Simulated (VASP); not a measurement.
All values below come from PBE GGA, VASP's PBE PAW potentials (set 64) (plane waves; VASP).

VASP ran on this input.

### KPOINTS
```
Automatic mesh
0
G
  1 1 1
```

INCAR:
```
SYSTEM  =  GeSi63
PREC  =  Normal; ENCUT  =  400; LREAL  =  Auto
LASPH  =  .TRUE.; ISYM  =  0; NELECT  =  254.0
EDIFF  =  1E-5; NELM  =  100; NELMIN  =  4
ALGO  =  Fast; LMAXMIX  =  4
ISMEAR  =  0; SIGMA  =  0.05
GGA  =  PE
IBRION  =  2; NSW  =  60; ISIF  =  2
EDIFFG  =  -0.03
LWAVE  =  .FALSE.; LCHARG  =  .FALSE.
```

**POSCAR**
```
GeSi63
1
   10.9370747000     0.0000000000     0.0000000000
    0.0000000000    10.9370747000     0.0000000000
   -0.0000000000    -0.0000000000    10.9370747000
Si Ge
63 1
Direct
  0.5000000000   0.0000000000   0.0000000000
  0.6250000000   0.1250000000   0.1250000000
  0.7500000000   0.2500000000   0.0000000000
  0.8750000000   0.3750000000   0.1250000000
  0.7500000000   0.0000000000   0.2500000000
  0.8750000000   0.1250000000   0.3750000000
  0.0000000000   0.0000000000   0.0000000000
  0.1250000000   0.1250000000   0.1250000000
  0.2500000000   0.2500000000   0.0000000000
  0.3750000000   0.3750000000   0.1250000000
  0.5000000000   0.5000000000   0.0000000000
  0.6250000000   0.6250000000   0.1250000000
  0.7500000000   0.7500000000   0.0000000000
  0.8750000000   0.8750000000   0.1250000000
  0.2500000000   0.0000000000   0.2500000000
  0.3750000000   0.1250000000   0.3750000000
  0.5000000000   0.2500000000   0.2500000000
  0.6254290000   0.3793020000   0.3786580000
  0.7500000000   0.5000000000   0.2500000000
  0.8750000000   0.6250000000   0.3750000000
  0.5000000000   0.0000000000   0.5000000000
  0.6250000000   0.1250000000   0.6250000000
  0.7500000000   0.2500000000   0.5000000000
  0.8750000000   0.3750000000   0.6250000000
  0.7500000000   0.0000000000   0.7500000000
  0.8750000000   0.1250000000   0.8750000000
  0.0000000000   0.5000000000   0.0000000000
  0.1250000000   0.6250000000   0.1250000000
  0.2500000000   0.7500000000   0.0000000000
  0.3750000000   0.8750000000   0.1250000000
  0.0000000000   0.2500000000   0.2500000000
  0.1250000000   0.3750000000   0.3750000000
  0.2500000000   0.5000000000   0.2500000000
  0.3759740000   0.6267570000   0.3753710000
  0.5000000000   0.7500000000   0.2500000000
  0.6250000000   0.8750000000   0.3750000000
  0.0000000000   0.0000000000   0.5000000000
  0.1250000000   0.1250000000   0.6250000000
  0.2500000000   0.2500000000   0.5000000000
  0.3761170000   0.3793120000   0.6265250000
  0.6228090000   0.6212300000   0.6266010000
  0.7500000000   0.7500000000   0.5000000000
  0.8750000000   0.8750000000   0.6250000000
  0.2500000000   0.0000000000   0.7500000000
  0.3750000000   0.1250000000   0.8750000000
  0.5000000000   0.2500000000   0.7500000000
  0.6250000000   0.3750000000   0.8750000000
  0.7500000000   0.5000000000   0.7500000000
  0.8750000000   0.6250000000   0.8750000000
  0.0000000000   0.7500000000   0.2500000000
  0.1250000000   0.8750000000   0.3750000000
  0.0000000000   0.5000000000   0.5000000000
  0.1250000000   0.6250000000   0.6250000000
  0.2500000000   0.7500000000   0.5000000000
  0.3750000000   0.8750000000   0.6250000000
  0.0000000000   0.2500000000   0.7500000000
  0.1250000000   0.3750000000   0.8750000000
  0.2500000000   0.5000000000   0.7500000000
  0.3750000000   0.6250000000   0.8750000000
  0.5000000000   0.7500000000   0.7500000000
  0.6250000000   0.8750000000   0.8750000000
  0.0000000000   0.7500000000   0.7500000000
  0.1250000000   0.8750000000   0.8750000000
  0.4995110000   0.4974630000   0.5035510000
```

POTCAR, in this order: Si Ge (PBE.64 set). Program: vasp_gam.

The resulting files:

**OSZICAR**
```
...
   1 F= -.35065454E+03 E0= -.35061695E+03  d E =-.350655E+03
       N       E                     dE             d eps       ncg     rms          rms(c)
DAV:   1    -0.350787648644E+03   -0.13310E+00   -0.37879E+00   344   0.344E+00    0.871E-01
RMM:   2    -0.350809123968E+03   -0.21475E-01   -0.23886E-01   320   0.995E-01    0.349E-01
RMM:   3    -0.350811308800E+03   -0.21848E-02   -0.36166E-02   323   0.439E-01    0.152E-01
RMM:   4    -0.350811737919E+03   -0.42912E-03   -0.71852E-03   341   0.194E-01    0.791E-02
RMM:   5    -0.350811824321E+03   -0.86401E-04   -0.12082E-03   340   0.786E-02    0.233E-02
RMM:   6    -0.350811854260E+03   -0.29940E-04   -0.29970E-04   333   0.370E-02    0.120E-02
RMM:   7    -0.350811857094E+03   -0.28342E-05   -0.44613E-05   242   0.144E-02
   2 F= -.35081186E+03 E0= -.35077526E+03  d E =-.157314E+00
       N       E                     dE             d eps       ncg     rms          rms(c)
DAV:   1    -0.350813661479E+03   -0.18072E-02   -0.69035E-02   368   0.468E-01    0.117E-01
RMM:   2    -0.350814038211E+03   -0.37673E-03   -0.41766E-03   320   0.134E-01    0.464E-02
RMM:   3    -0.350814079388E+03   -0.41177E-04   -0.63787E-04   323   0.593E-02    0.195E-02
RMM:   4    -0.350814087176E+03   -0.77881E-05   -0.12081E-04   320   0.260E-02    0.103E-02
RMM:   5    -0.350814088523E+03   -0.13470E-05   -0.20032E-05   201   0.108E-02
   3 F= -.35081409E+03 E0= -.35077765E+03  d E =-.159545E+00
       N       E                     dE             d eps       ncg     rms          rms(c)
DAV:   1    -0.350828198034E+03   -0.14111E-01   -0.27741E-01   344   0.986E-01    0.293E-01
RMM:   2    -0.350829110854E+03   -0.91282E-03   -0.16871E-02   320   0.280E-01    0.110E-01
RMM:   3    -0.350829237813E+03   -0.12696E-03   -0.26822E-03   323   0.124E-01    0.444E-02
RMM:   4    -0.350829267272E+03   -0.29459E-04   -0.46953E-04   334   0.547E-02    0.234E-02
RMM:   5    -0.350829274881E+03   -0.76096E-05   -0.93499E-05   311   0.238E-02
   4 F= -.35082927E+03 E0= -.35079472E+03  d E =-.151864E-01
       N       E                     dE             d eps       ncg     rms          rms(c)
DAV:   1    -0.350831491671E+03   -0.22244E-02   -0.11204E-01   360   0.624E-01    0.182E-01
RMM:   2    -0.350831887419E+03   -0.39575E-03   -0.67717E-03   320   0.178E-01    0.692E-02
RMM:   3    -0.350831942728E+03   -0.55309E-04   -0.10942E-03   323   0.798E-02    0.286E-02
RMM:   4    -0.350831956194E+03   -0.13466E-04   -0.19557E-04   333   0.352E-02    0.152E-02
RMM:   5    -0.350831959438E+03   -0.32442E-05   -0.38581E-05   240   0.154E-02
   5 F= -.35083196E+03 E0= -.35079885E+03  d E =-.178709E-01
       N       E                     dE             d eps       ncg     rms          rms(c)
DAV:   1    -0.350840334331E+03   -0.83781E-02   -0.14004E-01   344   0.720E-01    0.310E-01
RMM:   2    -0.350839092171E+03    0.12422E-02   -0.73630E-03   320   0.192E-01    0.118E-01
RMM:   3    -0.350838942240E+03    0.14993E-03   -0.17367E-03   321   0.899E-02    0.317E-02
RMM:   4    -0.350838955414E+03   -0.13174E-04   -0.22599E-04   324   0.386E-02    0.202E-02
RMM:   5    -0.350838960882E+03   -0.54676E-05   -0.63523E-05   290   0.199E-02
   6 F= -.35083896E+03 E0= -.35081157E+03  d E =-.700144E-02
       N       E                     dE             d eps       ncg     rms          rms(c)
DAV:   1    -0.350844451693E+03   -0.54963E-02   -0.45102E-01   344   0.129E+00    0.446E-01
RMM:   2    -0.350843965803E+03    0.48589E-03   -0.23290E-02   320   0.343E-01    0.195E-01
RMM:   3    -0.350843561806E+03    0.40400E-03   -0.48928E-03   322   0.160E-01    0.575E-02
RMM:   4    -0.350843611798E+03   -0.49992E-04   -0.72423E-04   331   0.689E-02    0.369E-02
RMM:   5    -0.350843624078E+03   -0.12280E-04   -0.16468E-04   331   0.327E-02    0.152E-02
RMM:   6    -0.350843626677E+03   -0.25982E-05   -0.39083E-05   242   0.151E-02
   7 F= -.35084363E+03 E0= -.35082784E+03  d E =-.116672E-01
       N       E                     dE             d eps       ncg     rms          rms(c)
DAV:   1    -0.350843840445E+03   -0.21637E-03   -0.20589E-02   360   0.275E-01    0.911E-02
RMM:   2    -0.350843840696E+03   -0.25054E-06   -0.10387E-03   320   0.720E-02    0.371E-02
RMM:   3    -0.350843835158E+03    0.55376E-05   -0.18618E-04   322   0.326E-02    0.117E-02
RMM:   4    -0.350843836828E+03   -0.16696E-05   -0.28284E-05   207   0.140E-02
   8 F= -.35084384E+03 E0= -.35082568E+03  d E =-.118774E-01
       N       E                     dE             d eps       ncg     rms          rms(c)
DAV:   1    -0.350849530392E+03   -0.56952E-02   -0.11881E-01   344   0.638E-01    0.237E-01
RMM:   2    -0.350849009096E+03    0.52130E-03   -0.50822E-03   320   0.161E-01    0.110E-01
RMM:   3    -0.350848797928E+03    0.21117E-03   -0.13277E-03   320   0.772E-02    0.235E-02
RMM:   4    -0.350848807968E+03   -0.10040E-04   -0.14914E-04   325   0.313E-02    0.169E-02
RMM:   5    -0.350848811156E+03   -0.31884E-05   -0.35061E-05   228   0.153E-02
   9 F= -.35084881E+03 E0= -.35083813E+03  d E =-.497433E-02
       N       E                     dE             d eps       ncg     rms          rms(c)
DAV:   1    -0.350850102283E+03   -0.12943E-02   -0.63482E-02   344   0.470E-01    0.140E-01
RMM:   2    -0.350850174175E+03   -0.71892E-04   -0.28910E-03   320   0.119E-01    0.671E-02
RMM:   3    -0.350850125712E+03    0.48463E-04   -0.53262E-04   321   0.552E-02    0.190E-02
RMM:   4    -0.350850133089E+03   -0.73771E-05   -0.82974E-05   321   0.235E-02
  10 F= -.35085013E+03 E0= -.35084401E+03  d E =-.629626E-02
       N       E                     dE             d eps       ncg     rms          rms(c)
DAV:   1    -0.350854491161E+03   -0.43654E-02   -0.98495E-02   344   0.555E-01    0.177E-01
RMM:   2    -0.350854624954E+03   -0.13379E-03   -0.40638E-03   320   0.143E-01    0.830E-02
RMM:   3    -0.350854536683E+03    0.88271E-04   -0.71315E-04   320   0.653E-02    0.219E-02
RMM:   4    -0.350854546689E+03   -0.10006E-04   -0.11378E-04   324   0.276E-02    0.152E-02
RMM:   5    -0.350854548955E+03   -0.22661E-05   -0.21494E-05   209   0.119E-02
  11 F= -.35085455E+03 E0= -.35085097E+03  d E =-.441587E-02
       N       E                     dE             d eps       ncg     rms          rms(c)
DAV:   1    -0.350855072226E+03   -0.52554E-03   -0.23493E-02   352   0.275E-01    0.809E-02
RMM:   2    -0.350855138887E+03   -0.66661E-04   -0.10387E-03   320   0.717E-02    0.373E-02
RMM:   3    -0.350855129391E+03    0.94956E-05   -0.16101E-04   320   0.326E-02    0.118E-02
RMM:   4    -0.350855131461E+03   -0.20702E-05   -0.28790E-05   204   0.142E-02
  12 F= -.35085513E+03 E0= -.35085244E+03  d E =-.499837E-02
       N       E                     dE             d eps       ncg     rms          rms(c)
DAV:   1    -0.350856631416E+03   -0.15020E-02   -0.24764E-02   352   0.293E-01    0.807E-02
RMM:   2    -0.350856735881E+03   -0.10447E-03   -0.12398E-03   320   0.781E-02    0.343E-02
RMM:   3    -0.350856740219E+03   -0.43378E-05   -0.18304E-04   323   0.350E-02    0.133E-02
RMM:   4    -0.350856741601E+03   -0.13819E-05   -0.32169E-05   223   0.155E-02
  13 F= -.35085674E+03 E0= -.35085295E+03  d E =-.161014E-02
       N       E                     dE             d eps       ncg     rms          rms(c)
DAV:   1    -0.350857030280E+03   -0.29006E-03   -0.10480E-02   368   0.189E-01    0.539E-02
RMM:   2    -0.350857070444E+03   -0.40164E-04   -0.51074E-04   320   0.508E-02    0.231E-02
RMM:   3    -0.350857070747E+03   -0.30264E-06   -0.78344E-05   323   0.228E-02    0.894E-03
RMM:   4    -0.350857071374E+03   -0.62776E-06   -0.13731E-05   186   0.101E-02
  14 F= -.35085707E+03 E0= -.35085239E+03  d E =-.193991E-02
```

OUTCAR:
```
------------------------ aborting loop because EDIFF is reached ----------------------------------------
  FORCE on cell =-STRESS in cart. coord.  units (eV):
  Direction    XX          YY          ZZ          XY          YZ          ZX
  --------------------------------------------------------------------------------------
  Total      -11.5214972    -11.6610096    -11.5400075     -5.3773016     -5.4570282     -5.2082473
  in kB      -14.1096411    -14.2804930    -14.1323095     -6.5852375     -6.6828735     -6.3782075
  external PRESSURE =     -14.1741479 kB  Pullay stress =       0.0000000 kB
  volume of cell :     1308.29
      direct lattice vectors                 reciprocal lattice vectors
    10.937074700  0.000000000  0.000000000     0.091432127  0.000000000  0.000000000
     0.000000000 10.937074700  0.000000000     0.000000000  0.091432127  0.000000000
     0.000000000  0.000000000 10.937074700     0.000000000  0.000000000  0.091432127
 POSITION                                       TOTAL-FORCE (eV/Angst)
 -----------------------------------------------------------------------------------
      5.46085     10.93145     10.93337        -0.002028     -0.003660     -0.007280
      6.84575      1.37113      1.37353        -0.003243      0.013122      0.006605
      8.19743      2.72668     10.93200        -0.000412     -0.001043     -0.007747
      9.58043      4.10742      1.37386        -0.006340      0.005126      0.003294
      8.19686     10.92980      2.72901         0.000551     -0.004964     -0.004356
      9.58244      1.37122      4.10746        -0.009406      0.006063      0.006949
     10.93043     10.93018     10.93049        -0.000947     -0.003697     -0.000660
      1.37497      1.37520      1.37520        -0.000710      0.003351      0.003545
      2.72799      2.72834     10.93334        -0.001237     -0.004835     -0.002559
      4.10967      4.10956      1.37492        -0.002029      0.006597      0.005921
      5.46277      5.46225     10.93171        -0.001958     -0.004032     -0.007092
      6.84282      6.84263      1.37431        -0.002889      0.007159      0.008696
      8.19584      8.19662     10.93132         0.003238     -0.000717      0.002218
      9.57667      9.57687      1.37497         0.002173      0.005403     -0.000050
      2.72823     10.93426      2.72891        -0.004109     -0.008833     -0.000465
      4.10985      1.37473      4.11134        -0.003952      0.005385     -0.000639
      5.46023      2.72062      2.72091         0.002673     -0.000616      0.006140
      6.86761      4.08409      4.08649        -0.007350      0.016501      0.010915
      8.20194      5.46230      2.72179         0.000658     -0.009712      0.001140
      9.57802      6.84246      4.11038        -0.007243      0.001295      0.000075
      5.46233     10.93085      5.46279         0.000392     -0.007007      0.000949
      6.84200      1.37401      6.84292        -0.000069      0.013797      0.002756
      8.20368      2.71951      5.46176        -0.001749     -0.001905     -0.000419
      9.57906      4.10775      6.84319        -0.008600      0.009366     -0.001177
      8.19499     10.93262      8.19659         0.004669     -0.006142      0.003803
      9.57696      1.37391      9.57751         0.001188      0.001924      0.009218
     10.92899      5.46079     10.93415         0.003497      0.001986     -0.010886
      1.37058      6.84570      1.37290         0.008414      0.002780      0.008212
      2.72642      8.19843     10.93226         0.001571     -0.005370     -0.011054
      4.10703      9.58320      1.37303         0.002842     -0.004360      0.003649
     10.93161      2.72812      2.72814         0.001073     -0.004469     -0.001912
      1.37410      4.10885      4.10950         0.001631      0.006074      0.004428
      2.71970      5.46157      2.72049         0.004694     -0.007177      0.004425
      4.08290      6.86983      4.08530         0.010340     -0.002824      0.012041
      5.46094      8.20400      2.71977        -0.003274     -0.007747      0.001969
      6.84215      9.57751      4.10940        -0.002779     -0.002955      0.003075
     10.92910     10.93046      5.46070         0.004330     -0.001552      0.006461
      1.36990      1.36967      6.84574         0.012660      0.020123      0.001448
      2.71806      2.71937      5.46187         0.013857      0.006594      0.003127
      4.08095      4.08296      6.87327         0.007721      0.016862     -0.004842
      6.87194      6.87206      6.87482        -0.013146     -0.005467     -0.016963
      8.20343      8.20426      5.46273        -0.014771     -0.018238      0.008342
      9.58078      9.58271      6.84633         0.001931      0.000440     -0.003337
      2.72721     10.93039      8.19720         0.000834     -0.007892      0.003747
      4.10672      1.36998      9.58454         0.001894      0.008304     -0.007792
      5.46028      2.71823      8.20616        -0.001400      0.000994     -0.007502
      6.84288      4.10645      9.58026        -0.002457      0.014708     -0.009165
      8.20399      5.46127      8.20514        -0.007918     -0.006099     -0.006206
      9.58271      6.84521      9.58344        -0.007261     -0.003861     -0.001277
     10.92890      8.19763      2.72873         0.000266     -0.005410     -0.003595
      1.37057      9.58371      4.10673         0.003613     -0.003543      0.007950
     10.93082      5.46236      5.46268        -0.003168     -0.006796      0.001394
      1.37309      6.84286      6.84311         0.009566      0.004889      0.002171
      2.71755      8.20584      5.46162         0.005096     -0.011288      0.001394
      4.10859      9.57860      6.84296         0.000485     -0.003916      0.000207
     10.92996      2.72708      8.19809        -0.003218     -0.002524     -0.001108
      1.36957      4.10647      9.58556         0.001987      0.011358     -0.007367
      2.71611      5.46229      8.20766         0.010440     -0.000461     -0.005883
      4.10765      6.84285      9.58140         0.003695      0.003230     -0.009078
      5.46109      8.20503      8.20610        -0.000518     -0.017359     -0.011893
      6.84554      9.58365      9.58375        -0.009960     -0.004040     -0.002882
     10.92984      8.19650      8.19601         0.003954     -0.004196      0.002892
      1.37420      9.57648      9.57639         0.000505      0.004560      0.009234
      5.45729      5.46029      5.46380         0.001704     -0.003281     -0.003205
 -----------------------------------------------------------------------------------
    total drift:                                0.065511      0.056752      0.059596
  FREE ENERGIE OF THE ION-ELECTRON SYSTEM (eV)
  ---------------------------------------------------
  free  energy   TOTEN  =      -350.8570713745 eV

  energy  without entropy=     -350.8477078276  energy(sigma->0) =     -350.85238960

 reached required accuracy - stopping structural energy minimisation
```
(Selected blocks of OUTCAR.)

File CONTCAR:
```
GeSi63
   1.00000000000000
    10.9370747000000001    0.0000000000000000    0.0000000000000000
     0.0000000000000000   10.9370747000000001    0.0000000000000000
     0.0000000000000000    0.0000000000000000   10.9370747000000001
  Si              Ge
    63     1
Direct
     0.4992970897470703    0.9994856898641574    0.9996609531077413
     0.6259210466163454    0.1253656537197151    0.1255845717205860
     0.7495087188411425    0.2493057399131109    0.9995355733537824
     0.8759588753930390    0.3755505051867884    0.1256147779123988
     0.7494562328377541    0.9993350097788548    0.2495190388224326
     0.8761425371368203    0.1253735915986830    0.3755536914295082
     0.9993921624760276    0.9993694302042314    0.9993975528494680
     0.1257167882036646    0.1257376999090334    0.1257370522421147
     0.2494255913651993    0.2494580880076716    0.9996586896488244
     0.3757561957767068    0.3757458979418638    0.1257122207180607
     0.4994729371641753    0.4994254465873808    0.9995096075621023
     0.6256537265890213    0.6256359375519316    0.1256563967861200
     0.7493628338105491    0.7494347011987470    0.9994741021666043
     0.8756149127505617    0.8756336797395115    0.1257166778893703
     0.2494474379517020    0.9997423090521294    0.2495104265922072
     0.3757723346357590    0.1256948266758877    0.3759081700558555
     0.4992407511028093    0.2487524345924338    0.2487789919898560
     0.6279199281260121    0.3734168794046753    0.3736362532910524
     0.7499207290911383    0.4994298179514531    0.2488587759248378
     0.8757382894193559    0.6256206899022292    0.3758205177307127
     0.4994328206000472    0.9994308623626230    0.4994747050994263
     0.6255784683316983    0.1256289533516438    0.6256628430944254
     0.7500795208326402    0.2486508948296639    0.4993807466381490
     0.8758335112010753    0.3755801059200057    0.6256871063014934
     0.7492853484310833    0.9995923548613869    0.7494313653708675
     0.8756414505071242    0.1256199142412173    0.8756924357959819
     0.9992606688433193    0.4992917861746838    0.9997326993316948
     0.1253153786171202    0.6259172731586816    0.1255267120737238
     0.2492823805796957    0.7496001713179353    0.9995599896724738
     0.3755147233123093    0.8762120313239202    0.1255388159560386
     0.9995002725711256    0.2494378397361362    0.2494398377071730
     0.1256367548525873    0.3756806602234045    0.3757402298220462
     0.2486675341358418    0.4993625150917317    0.2487405374768136
     0.3733078300962314    0.6281228485048942    0.3735272665325266
     0.4993058065261349    0.7501093175554936    0.2486742239871238
     0.6255922599837506    0.8756923586546878    0.3757314097070460
     0.9992711368232250    0.9993951946574370    0.4992833377324832
     0.1252527405831748    0.1252316588129321    0.6259207910447357
     0.2485181992186255    0.2486378172070010    0.4993903803828363
     0.3731297029670213    0.3733132785683211    0.6284378906249980
     0.6283165367749252    0.6283266291143844    0.6285790235857801
     0.7500566820390576    0.7501326245708897    0.4994692552440400
     0.8759907135988673    0.8761672767109887    0.6259746586333078
     0.2493541959342074    0.9993891652757034    0.7494873038514103
     0.3754860499140445    0.1252603896026104    0.8763345033943798
     0.4992452076969404    0.2485337360907171    0.7503062391110685
     0.6256595238276587    0.3754614266655772    0.8759437613586168
     0.7501082294702934    0.4993352748906681    0.7502132216413069
     0.8761672315195940    0.6258717273326717    0.8762342832906023
     0.9992521998972520    0.7495268406884877    0.2494934892384933
     0.1253140264448492    0.8762590755912798    0.3754868770727354
     0.9994282307680049    0.4994355910450776    0.4994646297191422
     0.1255446940413934    0.6256570892087326    0.6256804600063183
     0.2484714856888900    0.7502776600574425    0.4993674207418494
     0.3756575731588606    0.8757918401637803    0.6256659380332918
     0.9993498866651850    0.2493425564640051    0.7495684026393712
     0.1252230092063812    0.3754633332005629    0.8764281179676864
     0.2483400265054814    0.4994289494335273    0.7504435234646644
     0.3755714432020251    0.6256563032997758    0.8760482163279225
     0.4993194941483199    0.7502035768668851    0.7503012112347665
     0.6259025828960800    0.8762536812652572    0.8762625636738975
     0.9993381607586522    0.7494235879782001    0.7493790562356250
     0.1256455833079523    0.8755981640183890    0.8755898518816597
     0.4989716044863921    0.4992456351300968    0.4995666255063765
```

The cell is charged, with a uniform compensating background. The supercell is sampled at Γ alone, which is coarse: total energies, pressure and levels can be off, energies of defects by several tenths of an eV.

The cell is a supercell with a defect, built from Si (diamond): Ge_Si, charge +2. Ge is isovalent with Si, so the two missing electrons leave holes at the top of the host's valence band; this is not a true charge state localised on the defect. The run is not spin-polarised, so no state with unpaired spins was tried.
